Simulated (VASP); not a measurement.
Consider the following.

```
CELL_PARAMETERS angstrom
      3.25000     0.00000     0.00000
      0.00000     3.25000     0.00000
      0.00000     0.00000     3.25000
ATOMIC_POSITIONS crystal
  In 0.53692 0.51538 0.50000
  Pd 0.00000 0.00000 0.00000
```

The numbers are results of PBE GGA, VASP's PBE PAW potentials (set 64) (plane waves; VASP 6.6.1), not measurements. Numerical set-up: 400 eV cut-off, 9×9×9 Γ-centred mesh, first-order Methfessel-Paxton smearing of 0.10 eV, potentials In_d Pd.

The ions are relaxed. Give the cell that the relaxation ends in.

```
CELL_PARAMETERS angstrom
      3.25000     0.00000     0.00000
      0.00000     3.25000     0.00000
      0.00000     0.00000     3.25000
ATOMIC_POSITIONS crystal
  In 0.51849 0.50753 0.50000
  Pd 0.01843 0.00786 0.00000
```
Space group Pm-3m (221), at a tolerance of 0.03 Å.

How much energy does the relaxation gain?

The energy (σ→0) changes by -20.3 meV/atom, in 5 ionic steps.

```tsv
step	E(σ→0) (eV)	max force (eV/Å)	pressure (GPa)	volume (Å³)
1	-8.6613	0.629	7.29	34.33
2	-8.6904	0.330	6.65	34.33
3	-8.7018	0.016	6.40	34.33
4	-8.7018	0.012	6.38	34.33
5	-8.7018	0.005	6.38	34.33
```

The compound is PdIn in the CsCl type structure. In the starting cell atoms are displaced from their ideal sites. This run relaxes the ions in a fixed cell. Symmetry was kept, so distortions that lower it aren't found. The electron count is odd and the run is not spin-polarised, which forces a metal.
